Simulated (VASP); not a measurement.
# Screened Coulomb integrals of an active space by constrained RPA for 7 molecules with oxygen

PBE, constrained RPA for the effective Coulomb interaction, VASP 6.6.1. k mesh: 1 × 1 × 1; ENCUT (eV): 420.

| System | SMILES | Target states | Screened Coulomb integral, mean over all pairs of target states (eV) | Bare Coulomb integral, mean over all pairs (eV) | Screened exchange between different states, mean (eV) | Bare exchange between different states, mean (eV) |
|---|---|---|---|---|---|---|
| WO₃ | [O]=[W](=[O])=[O] | HOMO-1 to LUMO+1 | 7.03 | 9.08 | 0.30 | 0.64 |
| SiH₂O₂ | O[Si]O | HOMO and LUMO | 7.25 | 9.55 | 0.88 | 1.33 |
| SiH₂SO | O[Si]S | HOMO and LUMO | 6.35 | 9.09 | 0.58 | 0.94 |
| BH₂ClO | OBCl | HOMO and LUMO | 7.32 | 9.55 | 0.10 | 0.14 |
| SiHClO | O[Si]Cl | HOMO and LUMO | 6.84 | 9.27 | 0.72 | 1.15 |
| GeHBrO | [OH][Ge][Br] | HOMO and LUMO | 6.11 | 8.29 | 0.21 | 0.37 |
| SnHBrO | [OH][Sn][Br] | HOMO and LUMO | 5.76 | 7.81 | 0.29 | 0.50 |

Limits: the molecule sits in a small periodic box, whose images bear on all the integrals, and no larger one was tried.

## Input for SiHClO

INCAR.step1:
```
ENCUT = 420
PREC = Accurate
ISMEAR = -1
SIGMA = 0.02
LASPH = True
EDIFF = 1E-7
GGA = PE
ALGO = Normal
NELM = 150
LWAVE = True
LCHARG = False
```

INCAR.step2, as INCAR.step1 but for:
```
- ALGO = Normal
- NELM = 150
+ ALGO = Exact
+ NELM = 1
+ NBANDS = 129
+ LOPTICS = True
```

INCAR.step3:
```
ENCUT = 420
PREC = Accurate
ISMEAR = -1
SIGMA = 0.02
LASPH = True
GGA = PE
ALGO = CRPA
NBANDS = 132
ENCUTGW = 90
PRECFOCK = Fast
LOCALIZED_BASIS = BLOCH
LWAVE = False
LCHARG = False
NCRPA_BANDS = 9 10
NTARGET_STATES = 9 10
```

KPOINTS:
```
k-points
0
Gamma
  1 1 1
```

POSCAR:
```
SiHClO
1.0
    7.5700000000      0.0000000000      0.0000000000
    0.0000000000      6.7700000000      0.0000000000
    0.0000000000      0.0000000000      6.4300000000
O Si Cl H
1 1 1 1
Direct
    0.3299801900      0.5524150600      0.4623328200
    0.3930713400      0.3692688300      0.6109642400
    0.6700198100      0.3823707600      0.5758786800
    0.4159775500      0.6307311700      0.3890357600
```

Commands (each step's output is kept before the next begins):
```
cat potpaw_PBE.64/O_GW/POTCAR potpaw_PBE.64/Si_GW/POTCAR potpaw_PBE.64/Cl_GW/POTCAR potpaw_PBE.64/H_GW/POTCAR > POTCAR
cp INCAR.step1 INCAR
mpirun -np 4 vasp_std > vasp.out
cp INCAR.step2 INCAR
mpirun -np 4 vasp_std > vasp.out
cp INCAR.step3 INCAR
mpirun -np 4 vasp_std > vasp.out
```

Timing: 7 timed runs behind this (inputs of 4 to 5 atoms) took 2.6 to 30 min of wall time each (median 4.9 min), on 4 MPI ranks of various Intel Xeon processors. The hosts were shared with other jobs, which can slow a run.
